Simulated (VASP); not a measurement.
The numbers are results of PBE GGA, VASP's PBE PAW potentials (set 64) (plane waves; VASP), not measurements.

A VASP calculation is set up with these files.

POSCAR:
```
Bi
1
    4.2346827363    -2.2944703813     0.0110338047
    4.2346827363     2.2944703813     0.0110338047
    2.9816467366    -0.0000000000     3.7824643598
Bi
2
Direct
  0.2340000000   0.2340000000   0.2340000000
  0.7660000000   0.7660000000   0.7660000000
```

File KPOINTS:
```
Automatic mesh
0
Gamma
12 12 12
0 0 0
```

INCAR:
```
! general
SYSTEM  = Bi
PREC    = Normal
ENCUT   = 400
LREAL   = F
LASPH   = T

! electronic loop
EDIFF   = 1E-5
NELM    = 100
NELMIN  = 4
ALGO    = Fast
LMAXMIX = 4

! smearing
ISMEAR  = 1
SIGMA   = 0.1

! functional
GGA     = PE

! ions
IBRION  = 2
NSW     = 20
ISIF    = 2
EDIFFG  = -0.03

! output
LWAVE   = F
LCHARG  = F
```

POTCAR, in this order: Bi (PBE.64 set). Program: vasp_std.

Output

**OSZICAR**
```
       N       E                     dE             d eps       ncg     rms          rms(c)
DAV:   1     0.328182599391E+02    0.32818E+02   -0.32387E+03  3402   0.698E+02
DAV:   2    -0.615240149463E+01   -0.38971E+02   -0.37936E+02  5314   0.977E+01
DAV:   3    -0.773617183212E+01   -0.15838E+01   -0.15797E+01  4147   0.270E+01
DAV:   4    -0.775757131828E+01   -0.21399E-01   -0.21397E-01  4169   0.329E+00
DAV:   5    -0.775807780665E+01   -0.50649E-03   -0.50649E-03  3981   0.454E-01    0.246E+00
RMM:   6    -0.775349968473E+01    0.45781E-02   -0.30531E-03  3407   0.476E-01    0.147E+00
RMM:   7    -0.775044423617E+01    0.30554E-02   -0.10835E-02  3402   0.848E-01    0.116E-01
RMM:   8    -0.775078631103E+01   -0.34207E-03   -0.19366E-03  3760   0.315E-01    0.517E-02
RMM:   9    -0.775079735445E+01   -0.11043E-04   -0.13291E-04  3514   0.938E-02    0.293E-02
RMM:  10    -0.775079790294E+01   -0.54849E-06   -0.34860E-05  2917   0.438E-02
   1 F= -.77507979E+01 E0= -.77508407E+01  d E =-.775080E+01
```

File OUTCAR:
```
------------------------ aborting loop because EDIFF is reached ----------------------------------------
  FORCE on cell =-STRESS in cart. coord.  units (eV):
  Direction    XX          YY          ZZ          XY          YZ          ZX
  --------------------------------------------------------------------------------------
  Total        0.1024919      0.0380874      0.0451968      0.0000000      0.0000000      0.0213980
  in kB        2.2386435      0.8319101      0.9871942      0.0000000      0.0000000      0.4673789
  external PRESSURE =       1.3525826 kB  Pullay stress =       0.0000000 kB
  volume of cell :       73.35
      direct lattice vectors                 reciprocal lattice vectors
     4.234682736 -2.294470381  0.011033805     0.118315612 -0.217915212 -0.093266010
     4.234682736  2.294470381  0.011033805     0.118315612  0.217915212 -0.093266010
     2.981646737  0.000000000  3.782464360    -0.000690276  0.000000000  0.264922036
 POSITION                                       TOTAL-FORCE (eV/Angst)
 -----------------------------------------------------------------------------------
      2.67954      0.00000      0.89026         0.024916      0.000000      0.008278
      8.77148      0.00000      2.91427        -0.024916      0.000000     -0.008278
 -----------------------------------------------------------------------------------
    total drift:                               -0.000000      0.000000     -0.000000
  FREE ENERGIE OF THE ION-ELECTRON SYSTEM (eV)
  ---------------------------------------------------
  free  energy   TOTEN  =        -7.7507979029 eV

  energy  without entropy=       -7.7509263977  energy(sigma->0) =       -7.75084073

 reached required accuracy - stopping structural energy minimisation
```
(Selected blocks of OUTCAR.)

### OUTCAR
```
 val. band max:        4.7401320222   @ k =   0.3333   0.3333   0.2500

 cond. band min:       4.7960339031   @ k =   0.4167   0.0833   0.0833


 Fermi energy:         4.7858592270

 k-point     1 :       0.0000    0.0000    0.0000
  band No.  band energies     occupation
      1      -7.9939      2.00000
      2      -2.7619      2.00000
      3       3.3922      2.00000
      4       3.7054      2.00000
      5       3.7054      2.00000
      6       7.2631      0.00000
      7       7.7069      0.00000
      8       7.7069      0.00000
      9      10.4756      0.00000

 k-point     2 :       0.0833   -0.0000   -0.0000
  band No.  band energies     occupation
      1      -7.9321      2.00000
      2      -2.8985      2.00000
      3       3.4264      2.00000
      4       3.6902      2.00000
      5       3.6978      2.00000
      6       7.1700      0.00000
      7       7.3818      0.00000
      8       7.5564      0.00000
      9      10.1809      0.00000

 k-point     3 :       0.1667   -0.0000   -0.0000
  band No.  band energies     occupation
      1      -7.7480      2.00000
      2      -3.2791      2.00000
      3       3.4790      2.00000
      4       3.6816      2.00000
      5       3.7010      2.00000
      6       6.6051     -0.00000
      7       6.9937      0.00000
      8       7.1740      0.00000
      9       9.8820      0.00000

 k-point     4 :       0.2500   -0.0000    0.0000
  band No.  band energies     occupation
      1      -7.4467      2.00000
      2      -3.8332      2.00000
      3       3.4714      2.00000
      4       3.6711      2.00000
      5       3.8333      2.00000
      6       5.9110     -0.00000
      7       6.5301     -0.00000
      8       6.7078     -0.00000
      9      10.0714      0.00000

 k-point     5 :       0.3333   -0.0000   -0.0000
  band No.  band energies     occupation
      1      -7.0387      2.00000
      2      -4.4788      2.00000
      3       3.4647      2.00000
...
```

Unless said otherwise, spin-orbit coupling is left out, though it shifts the bands of the heavy elements here.

The compound is Bi in the a7 structure. The cell is held fixed in this run, and the atoms stay at their starting coordinate of 0.234, since the forces are already below EDIFFG. The run is metallic: band 6 is filled at some k-points and empty at others, so the printed valence band maximum and conduction band minimum are only the levels next to the Fermi energy on this mesh, not the edges of a gap.
